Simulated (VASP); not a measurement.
Level of theory: PBE GGA with D3 dispersion (Becke-Johnson damping), VASP's PBE PAW potentials (set 64) (plane waves; VASP).

VASP input:

POSCAR:
```
HF
1
   12.0000000000     0.0000000000     0.0000000000
    0.0000000000    12.5000000000     0.0000000000
    0.0000000000     0.0000000000    13.0000000000
F H
1 1
Direct
  0.5000000000   0.5000000000   0.5359190000
  0.5000000000   0.5000000000   0.4640810000
```

### INCAR
```
! general
SYSTEM   =  HF
PREC     =  Normal
ENCUT    =  450   ! plane-wave cut-off (eV)
LREAL    =  Auto
LASPH    =  .True.   ! aspherical one-centre terms
SYMPREC  =  1E-4

! electronic loop
EDIFF    =  1E-5
NELM     =  100   ! most electronic steps
NELMIN   =  4
ALGO     =  Normal   ! blocked Davidson

! smearing
ISMEAR   =  0   ! Gaussian
SIGMA    =  0.05

! functional
GGA      =  PE   ! PBE
IVDW     =  12

! ions
IBRION   =  2   ! conjugate gradients
NSW      =  70
ISIF     =  2   ! forces and stress, cell fixed
EDIFFG   =  -0.03

! output
LWAVE    =  .True.
LCHARG   =  .False.
```

File KPOINTS:
```
Automatic mesh
0
Gamma
1 1 1
0 0 0
```

POTCAR, in this order: F H (PBE.64 set). Program: vasp_gam.

### Question
What will the output report for the number of irreducible k-points (NKPTS), largest plane-wave count, number of space-group operations, FFT grid (NGX, NGY, NGZ)?

### Answer

number of irreducible k-points (NKPTS): 1
largest plane-wave count: 21118
number of space-group operations: 4
FFT grid (NGX, NGY, NGZ): 64 × 70 × 70

The cell is a molecule in a box.
